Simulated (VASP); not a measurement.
A 63-atom supercell of InP (zinc blende) holds P vacancy in charge state -2. It is relaxed twice, with the total moment held at 1 and at 3 μB. The numbers are results of PBE GGA, VASP's PBE PAW potentials (set 64) (plane waves; VASP), not measurements. Run with PREC = Normal, LREAL = Auto, ISYM = 0, NELECT = 253.0, EDIFF = 1E-5, 400 eV cut-off, 1×1×1 Γ-centred mesh, Gaussian smearing of 0.050 eV, potentials In P.

The cell is charged, with a uniform compensating background. The supercell is sampled at Γ alone, which is coarse: total energies, pressure and levels can be off, energies of defects by several tenths of an eV.

Question: Which spin state lies lower, and by how much?

Answer: The state with 1 μB lies lower, by 0.43 eV.

The cell is a supercell with a defect, built from InP (zinc blende).
